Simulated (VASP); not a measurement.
Data:

```xyz
2
Lattice="3.7486 0.0000 0.0000 0.0000 3.7486 0.0000 0.0000 0.0000 3.7587" Properties=species:S:1:pos:R:3 pbc="T T T"
La     1.8743     1.8743     1.8794
Ag     0.0000     0.0000     0.0000
```

Computed with LDA (Ceperley-Alder, Perdew-Zunger), VASP's LDA PAW potentials (set 64) (plane waves; VASP). Numerical set-up: 300 eV cut-off, 6×6×6 Γ-centred mesh, Gaussian smearing of 0.10 eV, potentials La Ag.

At this cut-off the stress carries a Pulay error, which pulls relaxed volumes low. Energy and stress use the plane-wave basis of the starting cell.

Q: The ions, cell shape and volume are relaxed. Which structure does the run end with?

A: 
```xyz
2
Lattice="3.7114 0.0000 0.0000 0.0000 3.7114 0.0000 0.0000 0.0000 3.7197" Properties=species:S:1:pos:R:3 pbc="T T T"
La     1.8557     1.8557     1.8598
Ag     0.0000     0.0000     0.0000
```
The cell stays very slightly tetragonal (P4/mmm), as it started. This is no sign of a real distortion: the small stress left at the end still pushes it towards cubic. At a tolerance of 0.03 Å it counts as cubic, Pm-3m (221).

Q: How do energy and volume change from the first to the last step?

A: The energy (σ→0) changes by -4.4 meV/atom and the volume by -3.0 %, in 3 ionic steps.

```
step  E(σ→0) (eV)  max force (eV/Å)  pressure (GPa)  volume (Å³)
----  -----------  ----------------  --------------  -----------
1         -9.7684             0.000           -1.83        52.82
2         -9.7752             0.000            0.92        50.54
3         -9.7773             0.000           -0.01        51.24
```

The structure comes from a computed database's LaAg entry (P4/mmm), with its cell scaled before the run, so the volume change depends on that start; how it stands against other phases isn't given here. This run relaxes it. Symmetry was kept, so distortions that lower it aren't found. The run is one of a series of settings (EDIFFG = -0.01, IBRION = 2, ISIF = 3, NSW = 50 against the base run), some of them coarse on purpose.
